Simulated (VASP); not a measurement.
VASP runs on Ga₂O₃ (space group R-3c) share one base input (LDA (Ceperley-Alder, Perdew-Zunger), plane waves, VASP's LDA PAW potentials (set 64)) and change the settings named in each case.

### INCAR
```
SYSTEM = Ga2O3
PREC = Accurate; ENCUT = 400; LREAL = .FALSE.
LASPH = .TRUE.
EDIFF = 1E-6; NELM = 100; ALGO = Normal
LMAXMIX = 4
ISMEAR = 0; SIGMA = 0.01
ISIF = 2
LWAVE = .FALSE.; LCHARG = .FALSE.
```

### KPOINTS
```
Automatic mesh
0
Gamma
6 6 6
0.5 0.5 0.5
```

### POSCAR
```
Ga2O3
1
    2.5244370000     1.4574840000     4.5297310000
   -2.5244370000     1.4574840000     4.5297310000
    0.0000000000    -2.9149680000     4.5297310000
Ga O
4 6
Direct
  0.8555900000   0.8555900000   0.8555900000
  0.1444100000   0.1444100000   0.1444100000
  0.6444100000   0.6444100000   0.6444100000
  0.3555900000   0.3555900000   0.3555900000
  0.7500000000   0.4468400000   0.0531600000
  0.2500000000   0.5531600000   0.9468400000
  0.0531600000   0.7500000000   0.4468400000
  0.9468400000   0.2500000000   0.5531600000
  0.4468400000   0.0531600000   0.7500000000
  0.5531600000   0.9468400000   0.2500000000
```

POTCAR, in this order: Ga_d O (LDA.64 set). Program: vasp_std.

```json
[
 {"change": "base run", "E(σ→0) (eV/atom)": "-6.8210", "pressure (GPa)": "-17.11", "largest force (eV/Å)": "0.038", "gap on the mesh (eV)": "2.66"},
 {"change": "NBANDS = 44", "E(σ→0) (eV/atom)": "-6.8210", "pressure (GPa)": "-17.20", "largest force (eV/Å)": "0.039", "gap on the mesh (eV)": "-"},
 {"change": "KPOINTS 6×6×6 Γ-centred mesh", "E(σ→0) (eV/atom)": "-6.8211", "pressure (GPa)": "-17.10", "largest force (eV/Å)": "0.039", "gap on the mesh (eV)": "2.41"},
 {"change": "IVDW = 12 (refused)", "E(σ→0) (eV/atom)": "-", "pressure (GPa)": "-", "largest force (eV/Å)": "-", "gap on the mesh (eV)": "-"},
 {"change": "GGA = PE, GGA_COMPAT = .FALSE., LNONCOLLINEAR = .TRUE., LSORBIT = .TRUE., MAGMOM = 0.0 0.0 0.0 0.0 0.0 0.0 0.0 0.0 0.0 0.0 0.0 0.0 0.0 0.0 0.0 0.0 0.0 0.0 0.0 0.0 0.0 0.0 0.0 0.0 0.0 0.0 0.0 0.0 0.0 0.0, POTCAR Ga_d O (PBE.64 set), program vasp_ncl", "E(σ→0) (eV/atom)": "-5.9517", "pressure (GPa)": "-4.05", "largest force (eV/Å)": "0.055", "gap on the mesh (eV)": "2.71"},
 {"change": "KPOINTS 8×8×8 Γ-centred mesh shifted by (0.5, 0.5, 0.5)", "E(σ→0) (eV/atom)": "-6.8210", "pressure (GPa)": "-17.11", "largest force (eV/Å)": "0.038", "gap on the mesh (eV)": "2.57"}
]
```
 Energies of different potentials or functionals have different zeros.  At 400 eV the pressure can carry a Pulay error.

Left out are runs that ran out of time, are held back, or changed the cell or the kind of run, fixed moments of cells without a moment, rows past the twelfth, gaps on odd meshes, pressures of charged cells and columns that move by less than the noise.

The structure comes from a computed database's Ga2O3 entry; how it stands against other phases isn't given here. The cell was not relaxed at this level, its lattice was scaled by up to 2.5 %.
